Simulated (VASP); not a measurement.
Output of a VASP run:

OSZICAR:
```
       N       E                     dE             d eps       ncg     rms          rms(c)
DAV:   1     0.309580190704E+03    0.30958E+03   -0.18134E+04  1864   0.779E+02
DAV:   2    -0.279562506841E+02   -0.33754E+03   -0.32367E+03  2088   0.261E+02
DAV:   3    -0.372443384567E+02   -0.92881E+01   -0.91173E+01  2180   0.427E+01
DAV:   4    -0.373016097960E+02   -0.57271E-01   -0.57246E-01  2152   0.371E+00
DAV:   5    -0.373020417708E+02   -0.43197E-03   -0.43197E-03  2112   0.303E-01    0.178E+01
DAV:   6    -0.375920794342E+02   -0.29004E+00   -0.19581E+01  2048   0.228E+01    0.180E+01
DAV:   7    -0.307635846317E+02    0.68285E+01   -0.14460E+01  1988   0.124E+01    0.328E+00
DAV:   8    -0.306561640410E+02    0.10742E+00   -0.62449E-01  1996   0.282E+00    0.179E+00
DAV:   9    -0.306100537637E+02    0.46110E-01   -0.98425E-02  2116   0.147E+00    0.668E-01
DAV:  10    -0.306098243880E+02    0.22938E-03   -0.46789E-03  2092   0.353E-01    0.302E-01
DAV:  11    -0.306102618834E+02   -0.43750E-03   -0.14160E-03  2052   0.187E-01    0.755E-02
DAV:  12    -0.306102396629E+02    0.22221E-04   -0.22773E-04  2152   0.585E-02    0.395E-02
DAV:  13    -0.306102170295E+02    0.22633E-04   -0.55385E-05  2032   0.311E-02    0.768E-03
DAV:  14    -0.306102165886E+02    0.44082E-06   -0.46654E-06  1856   0.771E-03
   1 F= -.30610217E+02 E0= -.30603414E+02  d E =-.136053E-01
```

File OUTCAR:
```
------------------------ aborting loop because EDIFF is reached ----------------------------------------
  FORCE on cell =-STRESS in cart. coord.  units (eV):
  Direction    XX          YY          ZZ          XY          YZ          ZX
  --------------------------------------------------------------------------------------
  Total      -23.3698038    -23.3698011    -16.1952246     -0.0000034      0.0000000      0.0000000
  in kB     -498.0786448   -498.0785871   -345.1674468     -0.0000725      0.0000000      0.0000000
  external PRESSURE =    -447.1082262 kB  Pullay stress =       0.0000000 kB
  volume of cell :       75.17
      direct lattice vectors                 reciprocal lattice vectors
     3.963847000  0.000000000  0.000000000     0.252280171  0.145653996  0.000000000
    -1.981923000  3.432792000  0.000000000     0.000000000  0.291308066  0.000000000
     0.000000000  0.000000000  5.524632000     0.000000000  0.000000000  0.181007531
 POSITION                                       TOTAL-FORCE (eV/Angst)
 -----------------------------------------------------------------------------------
      0.00000      0.00000      0.00000        -0.000000      0.000000      0.000000
      0.00000      0.00000      2.76232        -0.000000      0.000000      0.000000
     -0.00000      2.28853      1.38116        -0.000000      0.000000     -0.000000
      1.98193      1.14426      4.14347         0.000000      0.000000      0.000000
 -----------------------------------------------------------------------------------
    total drift:                                0.000000      0.000000      0.000000
  FREE ENERGIE OF THE ION-ELECTRON SYSTEM (eV)
  ---------------------------------------------------
  free  energy   TOTEN  =       -30.6102165886 eV

  energy  without entropy=      -30.5966112430  energy(sigma->0) =      -30.60341392
```
(Selected blocks of OUTCAR.)

**POSCAR**
```
MoC
1
    3.9638470000     0.0000000000     0.0000000000
   -1.9819230000     3.4327920000     0.0000000000
    0.0000000000     0.0000000000     5.5246320000
Mo C
2 2
Direct
  0.0000000000   0.0000000000   0.0000000000
  0.0000000000   0.0000000000   0.5000000000
  0.3333330000   0.6666670000   0.2500000000
  0.6666670000   0.3333330000   0.7500000000
```

### Question
Write an INCAR and KPOINTS that could have produced this output.

### Answer
Several could match; the one computed here: the input of the run itself, PBE GGA, plane waves, VASP's PBE PAW potentials (set 64).

**KPOINTS**
```
kpoints
0
Gamma
  6 6 4
0 0 0
```

INCAR:
```
! general
SYSTEM  = MoC
PREC    = Accurate
ENCUT   = 520   ! plane-wave cut-off (eV)
LREAL   = F   ! projection in real space or not
LASPH   = T   ! aspherical one-centre terms
NBANDS  = 44

! electronic loop
EDIFF   = 1E-6
NELM    = 100   ! most electronic steps
ALGO    = Normal
LMAXMIX = 4

! smearing
ISMEAR  = 0   ! Gaussian
SIGMA   = 0.05   ! width (eV)

! functional
GGA     = PE

! ions
ISIF    = 2   ! forces and stress, cell fixed

! output
LWAVE   = F
LCHARG  = F
```

POTCAR, in this order: Mo_sv C (PBE.64 set). Program: vasp_std.

The structure was generated: MoC was put into the NiAs type (P6_3/mmc), which need not be its known phase. The cell was not relaxed at this level. The k-mesh is coarse (spacing up to 0.31 per Å, 2π included), so the numbers may not be converged in it. The run is one of a series of settings (NBANDS = 44 against the base run), some of them coarse on purpose.
